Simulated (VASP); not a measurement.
Calculation: PBEsol GGA, VASP's PBE PAW potentials (set 64) (plane waves; VASP).

Gaps are without spin-orbit coupling.

```yaml
volume_per_atom: 40.10 Å^3/atom
band gap (over mesh and band path): 4.22 eV
smallest direct gap (over mesh and band path): 4.22 eV
```

**Question.** Which relaxed crystal gives these values?
A) AgBr, P2_1/m (11)
B) GeSe2, I-42d (122)
C) LiF, Fm-3m (225)
D) RbBr, Fm-3m (225)

**Answer.** D, RbBr, Fm-3m (225)
